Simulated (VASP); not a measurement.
```xyz
2
Lattice="0.0000 2.3429 2.3429 2.3429 0.0000 2.3429 2.3429 2.3429 0.0000" Properties=species:S:1:pos:R:3 pbc="T T T"
Zr     0.0000     0.0000     0.0000
N      2.3429     2.3429     2.3429
```

Level of theory: PBE GGA, VASP's PBE PAW potentials (set 64) (plane waves; VASP 6.6.1). Run with 520 eV cut-off, 14×14×14 Γ-centred mesh, first-order Methfessel-Paxton smearing of 0.10 eV, potentials Zr_sv N.

Give the stress tensor in GPa (positive for a compressed cell).

```
-12.70    0.00    0.00
  0.00  -12.70    0.00
  0.00    0.00  -12.70
```
The pressure is its mean diagonal, -12.70 GPa.

The compound is ZrN in the rock salt structure. This cell is one point of a volume scan, at 1.06 of the reference volume. The electron count is odd and the run is not spin-polarised, which forces a metal.
